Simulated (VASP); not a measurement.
```xyz
4
Lattice="3.6569 0.0000 0.0000 -1.8285 3.1670 0.0000 0.0000 0.0000 26.0620" Properties=species:S:1:pos:R:3 pbc="T T T"
Y      1.8285     1.0557    11.5940
Y      0.0000     2.1113     8.8146
Y      1.8285     1.0557    17.2474
Y      0.0000     2.1113    14.4680
```

All values below come from PBE GGA, VASP's PBE PAW potentials (set 64) (plane waves; VASP 6.6.1). Run with PREC = Normal, 400 eV cut-off, 9×9×1 Γ-centred mesh, first-order Methfessel-Paxton smearing of 0.10 eV, potentials Y_sv.

Task: Estimate the energy per atom (σ→0), band gap (on the k-mesh) with the smallest direct gap where there is one.

Result: 
```json
{
 "band gap (on the k-mesh)": "none (metal, semimetal or under 0.01 eV)",
 "energy per atom (σ→0)": "-6.071 eV/atom"
}
```

Total energies compare only between runs with the same potentials, cut-off and functional.

The cell is a thin slab with vacuum, built from Y (hcp): (001) face.
